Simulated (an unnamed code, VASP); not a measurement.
## WS2 (armchair WS2 ribbon N=6 bare edges) in two plane-wave programs

One calculation is typed for both programs; each brings its own data sets. How far apart do they land? Of the first pair: The structure shown is the start of the unnamed-code relaxation below; VASP solves that cell, so the two are compared at the walk's first step.

Calculated with the unnamed code; plane waves, with VASP 6.6.1 beside it; PBE.

### Step 1. The starting structure

The cell holds 18 atoms: 6 W and 12 S. Cell: a = 14.950 Å, b = 10.140 Å, c = 5.508 Å, α = 90.0°, β = 90.0°, γ = 90.0°. Vacuum lies along a and b. The structure's axis is c.

### Step 2. The unnamed code: relaxation, PBE

The unnamed code runs on its default PAW (the set named soft_2) files.

The two programs are compared at the cell with which this relaxation starts, whose forces are those of its first step.

The input, input.yaml:

```yaml
crystal:
  lattice:
    - [14.95, 0.0, 0.0]
    - [0.0, 10.14, 0.0]
    - [0.0, 0.0, 5.5079215681]
  atoms:
    - { symbol: W, position: [0.234113712, 0.5, 0.0], spin: 0.3 }
    - { symbol: W, position: [0.446822742, 0.5, 0.0] }
    - { symbol: W, position: [0.659531773, 0.5, 0.0] }
    - { symbol: S, position: [0.234113712, 0.654832347, 0.333333333] }
    - { symbol: S, position: [0.234113712, 0.345167653, 0.333333333] }
    - { symbol: S, position: [0.446822742, 0.654832347, 0.333333333] }
    - { symbol: S, position: [0.446822742, 0.345167653, 0.333333333] }
    - { symbol: S, position: [0.659531773, 0.654832347, 0.333333333] }
    - { symbol: S, position: [0.659531773, 0.345167653, 0.333333333] }
    - { symbol: W, position: [0.340468227, 0.5, 0.5] }
    - { symbol: W, position: [0.553177258, 0.5, 0.5] }
    - { symbol: W, position: [0.765886288, 0.5, 0.5], spin: 0.3 }
    - { symbol: S, position: [0.340468227, 0.654832347, 0.833333333] }
    - { symbol: S, position: [0.340468227, 0.345167653, 0.833333333] }
    - { symbol: S, position: [0.553177258, 0.654832347, 0.833333333] }
    - { symbol: S, position: [0.553177258, 0.345167653, 0.833333333] }
    - { symbol: S, position: [0.765886288, 0.654832347, 0.833333333] }
    - { symbol: S, position: [0.765886288, 0.345167653, 0.833333333] }
magnetization:
  spin_polarized: true
kpoints:
  mp_grid: { grid: [1, 1, 15] }
scf:
  occupations: { method: fermi_dirac, width: 0.05 }
hamiltonian:
  xc: pbe
relax:
  cell: { fix: [a, b, alpha, beta, gamma] }
  max_steps: 45
  f_tol: 0.03
```

On the command line:

```
$ dft run input.yaml --threads 4 --pin off --max-ram 16384MiB --backend cpu --events-out ev --progress --plain --runs-dir out
```

Numbers of over 12 decimals in the logs are rounded to 6 here.

The program printed:

```text
Engine: dft, aarch64-unknown-linux-gnu
Pseudopotentials: kind: paw
Pseudopotential: W, paw, valence charge 14, recommended cutoff 420 eV (normal), W.paw
Pseudopotential: S, paw, valence charge 6, recommended cutoff 420 eV (normal), S.paw
Functional definition: PBE
  parameter kappa = 0.804
  parameter beta = 0.066725
  exchange = pbe_x(kappa = kappa, mu = beta*pi^2/3)
  correlation = pbe_c(beta = beta)
Crystal: 18 atoms, lattice volume = 834.962 Å³
Basis set: ecut = 420 eV, 16279 PW (Γ), exchange–correlation on 200×144×80 points (8 copies of the dense FFT grid, shifted against one another)
Bands: 97, of which v1, the nominal top of the filled ones, is band 78 counted from 1 (77 counted from 0)
Symmetry: 4 space group operations
Space group: Pmc21 (ITA 26), of the structure as read, at distance tolerance 9.4e-5 Å
Magnetic group: BNS 26.66 (UNI 164), of the structure as read, at distance tolerance 9.4e-5 Å
k-points: 8 of 15 (time reversal used)
Non-local potential: W, projectors of the file, l = 0: 3, l = 1: 2, l = 2: 2, l = 3: 1
Non-local potential: S, projectors of the file, l = 0: 2, l = 1: 2, l = 2: 2
PAW form: soft (Blöchl's): semilocal exchange-correlation on the pseudo side does not see the compensation charge
PAW one-centre angular grid: W, 590 points (default); XC on 64 Gauss nodes
PAW one-centre angular grid: S, 110 points (default); XC on 64 Gauss nodes
Initial density: superposition of atomic densities (neutral atoms: chi_scale 0, normalization atom)
Starting moments: Σ|m| = 0.6 μB on 2 of 18 sites
Initial wavefunctions: pseudopotential atomic-orbital guess
Functional: x = pbe(κ = 0.804, μ = 0.219515), c = pbe(β = 0.066725)
SCF iter   1: F=—  HF=-73143.855632 eV  |F-HF|=—  |Δ(HF+E_count)|=         —  Δρ=1.78e-2 (↑1.78e-2 ↓1.71e-2)  dr2=2.00e1  dr2_m=1.13e-2  M=0.025 μB ∫|m|=0.504 μB  β_m=0.30  ethr=3.10e-3  ⟨swp⟩=8.1  Hψ=6993  notcnv=0
Mixer restart at iter 1: flushing history
preconditioner: auto → Resta (q_TF=auto, 2.063 Å⁻¹)  ε∞=3.8  [insulator: Δε(μ)=0.260 eV  Ē_g=8.020 eV  σ=0.050 eV  W_gap=0.86  n_scr=116 (ndim 8)  ℏωp=13.4 eV  f_vac=0.508  D(μ)=0.54/eV (n_scr^D=0)  ε∞_Penn≈3.8  vacuum switching on, ρ_ref=4.7e-3 e/Å³]
spin=Collinear: Resta preconditioning applied to the charge; magnetization (m = ρ↑ − ρ↓) channel mixes plain (no charge-response kernel on spin).
SCF iter   2: F=—  HF=-73140.218881 eV  |F-HF|=—  |Δ(HF+E_count)|=    3.64e0  Δρ=1.03e-2 (↑1.03e-2 ↓1.02e-2)  dr2=5.48e0  dr2_m=5.00e-3  M=0.066 μB ∫|m|=0.479 μB  β_m=0.44  ethr=3.10e-3  ⟨swp⟩=3.0  Hψ=2801  notcnv=0  defer=82
SCF iter   3: F=—  HF=-73138.934538 eV  |F-HF|=—  |Δ(HF+E_count)|=    1.28e0  Δρ=4.33e-3 (↑4.08e-3 ↓4.33e-3)  dr2=6.49e-1  dr2_m=1.20e-3  M=0.131 μB ∫|m|=0.421 μB  β_m=0.60  ethr=3.10e-3  ⟨swp⟩=2.4  Hψ=2418  notcnv=0  defer=83
SCF iter   4: F=—  HF=-73139.052622 eV  |F-HF|=—  |Δ(HF+E_count)|=   1.18e-1  Δρ=1.48e-3 (↑1.48e-3 ↓1.38e-3)  dr2=1.83e-1  dr2_m=4.17e-4  M=0.106 μB ∫|m|=0.359 μB  β_m=0.58  ethr=4.16e-4  ⟨swp⟩=3.1  Hψ=2825  notcnv=0  defer=77
SCF iter   5: F=—  HF=-73139.044028 eV  |F-HF|=—  |Δ(HF+E_count)|=         —  Δρ=9.20e-4 (↑8.00e-4 ↓9.20e-4)  dr2=4.89e-2  dr2_m=9.59e-4  M=0.083 μB ∫|m|=0.260 μB  β_m=0.58  ethr=1.17e-4  ⟨swp⟩=2.0  Hψ=2441  notcnv=0  defer=77
SCF iter   6: F=—  HF=-73139.043474 eV  |F-HF|=—  |Δ(HF+E_count)|=   5.54e-4  Δρ=4.35e-4 (↑4.35e-4 ↓3.47e-4)  dr2=1.48e-2  dr2_m=3.52e-4  M=0.068 μB ∫|m|=0.216 μB  β_m=0.54  ethr=3.13e-5  ⟨swp⟩=2.0  Hψ=2323  notcnv=0  defer=77
SCF iter   7: F=—  HF=-73139.043382 eV  |F-HF|=—  |Δ(HF+E_count)|=   9.23e-5  Δρ=2.60e-4 (↑2.43e-4 ↓2.60e-4)  dr2=1.80e-3  dr2_m=2.39e-4  M=0.063 μB ∫|m|=0.197 μB  β_m=0.73  ethr=9.46e-6  ⟨swp⟩=2.0  Hψ=2073  notcnv=0  defer=77
SCF iter   8: F=—  HF=-73139.044359 eV  |F-HF|=—  |Δ(HF+E_count)|=   9.77e-4  Δρ=2.08e-4 (↑2.06e-4 ↓2.08e-4)  dr2=3.11e-3  dr2_m=8.71e-5  M=0.051 μB ∫|m|=0.151 μB  β_m=0.55  ethr=1.16e-6  ⟨swp⟩=2.0  Hψ=2317  notcnv=0  defer=77
SCF iter   9: F=—  HF=-73139.044104 eV  |F-HF|=—  |Δ(HF+E_count)|=   2.54e-4  Δρ=1.01e-4 (↑1.01e-4 ↓6.87e-5)  dr2=5.45e-5  dr2_m=4.85e-5  M=0.044 μB ∫|m|=0.131 μB  β_m=0.72  ethr=1.16e-6  ⟨swp⟩=2.0  Hψ=2148  notcnv=0  defer=77
[...]
SCF iter  12: F=—  HF=-73139.044381 eV  |F-HF|=—  |Δ(HF+E_count)|=   6.53e-5  Δρ=1.87e-5 (↑1.87e-5 ↓1.61e-5)  dr2=1.18e-5  dr2_m=1.17e-6  M=0.008 μB ∫|m|=0.022 μB  β_m=0.82  ethr=2.58e-9  ⟨swp⟩=4.0  Hψ=4185  notcnv=0  defer=77
[...]
SCF 7 converged in 8 iterations: F = -73140.314781 eV  dr2 = 7.20e-8
relax step   7: F+E_penalty+E_count = -73140.31478123 eV  Δ(F+E_penalty+E_count) = -4.754e-4 eV  max|allowed force component| = 6.867e-3 eV/Å  Δτ_max = 0.0031 Å  P = +0.008 GPa  Ω = 827.016 Å³  energy of the carried Pulay correction = +4.897e-4 eV  fix = [a, b, alpha, beta, gamma]  reactions: a -0.017, b +0.044 GPa  (8 SCF iters, dr2 threshold 1.77e-7 eV, accepted)
Initial wavefunctions: pseudopotential atomic-orbital guess (no wavefunctions were taken with the density)
iter 1 solved again at ethr=3.08e-7 eV; its pass at ethr=3.10e-3 eV (dr2=4.80e-4 eV) is discarded
[...]
SCF iter   8: F=-73140.314292 eV  HF=-73140.314292 eV  |F-HF|=1.16e-10  |Δ(HF+E_count)|=  2.91e-11  Δρ=3.24e-8 (↑3.24e-8 ↓2.98e-8)  dr2=1.34e-10  dr2_m=2.63e-14  M=-0.000 μB ∫|m|=0.000 μB  ethr=1.00e-12  ⟨swp⟩=3.0  Hψ=4748  notcnv=0
the starting moments were not kept: the SCF closed with an absolute magnetisation of 1.1e-6 μB, where they sum to 0.6 μB in size (2 sites). That is at most 0.1 of that sum. Measured as dr2_m measures the in/out step, that magnetisation stands 4.4e-14 eV from none, at or under the dr2_threshold of 1.8e-10 eV: it is no larger than a step whose dr2_m would equal this threshold.
SCF 8 converged in 8 iterations: F = -73140.314292 eV  dr2 = 1.34e-10
relax step   8: F+E_penalty+E_count = -73140.31429210 eV  Δ(F+E_penalty+E_count) = +4.891e-4 eV  max|allowed force component| = 6.885e-3 eV/Å  Δτ_max = 0.0000 Å  P = +0.008 GPa  Ω = 827.016 Å³  fix = [a, b, alpha, beta, gamma]  reactions: a -0.017, b +0.045 GPa  stress off target by 3.45e-3 GPa on what of the cell is left free  SCF on the basis re-selected at this cell (its energy is not comparable with the rows above)  (8 SCF iters)
basis re-selected at this cell: Δ(F+E_penalty+E_count) = +4.891e-4 eV, ΔP = +0.000 GPa vs the last step (what re-selecting the basis moved, of the pressure what is left beyond the Pulay correction that the steps carried, after the strain that the cell walked since its last selection, with what the two solves' SCF thresholds leave and, on support functions, any second-order correction that the steps lacked; it is no m [...]
SCF converged after 8 iterations
Magnetization: -0.0000 μB (78.0000 up, 78.0000 down)
Absolute magnetization: 0.0000 μB (∫|ρ↑−ρ↓|, with the PAW one-centre terms)
Spin contamination: 0.0000 ħ² per cell (⟨S²⟩ above its minimum at these occupations)
Per-site moments (μB) at R_I (Å): [(-1.1768670123380684e-7, 0.942737), (2.3888718100780284e-8, 0.997032), (8.789773433220824e-8, 0.979810), (1.7481336585468254e-8, 0.942737), (1.7481336634430074e-8, 0.942737), (-6.414728820085098e-9, 0.997032), (-6.414728777183034e-9, 0.997032), (-5.016300154156402e-10, 0.979810), (-5.016300120270834e-10, 0.979810), (8.78977343849237e-8, 0.979810), (2.3888718108015623e-8, 0.997032), (-1.1768670129682327e-7, 0.942737), (-5.016299963944464e-10, 0.979810), (-5.016299923367644e-10, 0.979810), (-6.41472879807568e-9, 0.997032), (-6.414728817188981e-9, 0.997032), (1.7481336592124828e-8, 0.942737), (1.7481336622945958e-8, 0.942737)]
Free energy (F): -73140.314292 eV
Harris-Foulkes:  -73140.314292 eV  (|F-HF|=1.16e-10)
Internal energy: -73140.306497 eV  (E = F + TS)
E sigma→0 (E₀):  -73140.310394 eV
Entropy (-TS):   -0.007795 eV (-0.433 meV/atom)
Fermi energy:    1.342408 eV
--- Per-component energies (eV) ---
  E_band       = -2683.319812
  E_kinetic    = 3979.447431
  E_local      = -40994.713988  (includes V_loc(G=0)·N_el)
  E_nonlocal   = 347.067664
  E_hartree    = 18634.492304
  E_xc         = -2761.184678
  E_vxc        = -2473.853337  (∫ρ·V_xc dr)
  E_paw        = -58578.710865  (= ΣΔE_a)
  E_vpaw       = -810.252414  (= ΣTr[D̂ρ^β])
  E_aug_tail   = -0.000348  (compensation charges beyond the density's cutoff)
  E_ewald      = 6233.295982
  E_smearing   = -0.007795  (= −TS)
  E_closure    = 0.000000  (closes the sum)
  Σ components = -73140.314292   (vs F -73140.314292, Δ=0.00e0)
--- Forces (eV/Å), atoms counted from 1 ---
  atom   1  W      0.00090812     0.00000000     0.00276151
  atom   2  W     -0.00563960     0.00000000     0.00187765
  atom   3  W      0.00247133     0.00000000    -0.00688572
  atom   4  S      0.00160022    -0.00019799    -0.00154833
  atom   5  S      0.00160022     0.00019799    -0.00154833
  atom   6  S      0.00054885     0.00280062     0.00234230
  atom   7  S      0.00054885    -0.00280062     0.00234230
  atom   8  S     -0.00281520    -0.00086536     0.00032819
  atom   9  S     -0.00281520     0.00086536     0.00032819
  atom  10  W     -0.00247133     0.00000000    -0.00688572
  atom  11  W      0.00563960     0.00000000     0.00187765
  atom  12  W     -0.00090812     0.00000000     0.00276151
  atom  13  S      0.00281520    -0.00086536     0.00032819
  atom  14  S      0.00281520     0.00086536     0.00032819
  atom  15  S     -0.00054885     0.00280062     0.00234230
  atom  16  S     -0.00054885    -0.00280062     0.00234230
  atom  17  S     -0.00160022    -0.00019799    -0.00154833
  atom  18  S     -0.00160022     0.00019799    -0.00154833
  max |Σ_I F_I| component: 4.47e-6 eV/Å
--- Stress (GPa, compression-positive) ---
       -0.016756       0.000000       0.000000
        0.000000       0.044801       0.000000
        0.000000       0.000000      -0.003446
  P = ⅓ Tr σ = 0.0082 GPa (0.082 kbar)
--- Relaxed structure (7 steps of the walk, 7 accepted, 1 SCFs on fresh bases) ---
  F+E_penalty+E_count = -73140.31429210 eV   max|allowed force component| = 6.885e-3 eV/Å   (the final SCF, on the basis selected at the relaxed cell)
  cell:  # Å, volume = 827.0155 Å³
    - [14.95, 0.0, 0.0]
    - [0.0, 10.14, 0.0]
    - [0.0, 0.0, 5.455499]
  atoms:
    - { symbol: W, position: [0.251244, 0.5, 0.029915] }
    - { symbol: W, position: [0.446070, 0.5, -0.00677356] }
    - { symbol: W, position: [0.667320, 0.5, 0.011526] }
    - { symbol: S, position: [0.225829, 0.656745, 0.322773] }
    - { symbol: S, position: [0.225829, 0.343255, 0.322773] }
    - { symbol: S, position: [0.443296, 0.651729, 0.334843] }
    - { symbol: S, position: [0.443296, 0.348271, 0.334843] }
    - { symbol: S, position: [0.657543, 0.661900, 0.325051] }
    - { symbol: S, position: [0.657543, 0.338100, 0.325051] }
    - { symbol: W, position: [0.332680, 0.5, 0.511526] }
    - { symbol: W, position: [0.553930, 0.5, 0.493226] }
    - { symbol: W, position: [0.748756, 0.5, 0.529915] }
    - { symbol: S, position: [0.342457, 0.661900, 0.825051] }
    - { symbol: S, position: [0.342457, 0.338100, 0.825051] }
    - { symbol: S, position: [0.556704, 0.651729, 0.834843] }
    - { symbol: S, position: [0.556704, 0.348271, 0.834843] }
    - { symbol: S, position: [0.774171, 0.656745, 0.822773] }
    - { symbol: S, position: [0.774171, 0.343255, 0.822773] }
```

The job ended after 7.1 min (4 threads of Arm Neoverse V1, shared host; peak memory 2.4 GiB).

[end of part 1 of 3]

[Lines on the potential files, build, host, timing and source positions are cut from VASP's logs without a mark.]

[Logs are printed without paths, hosts, clocks, repeated set-up lines and the standing remarks that a program may print on its own settings, such as how far it seeks lower states.]

[Hosts, paths, dates, database ids (printed as entryN), source tags and the programs' standing remarks are cut or masked in the printed files.]

[VASP runs that did not converge can be left out without a line of their own.]
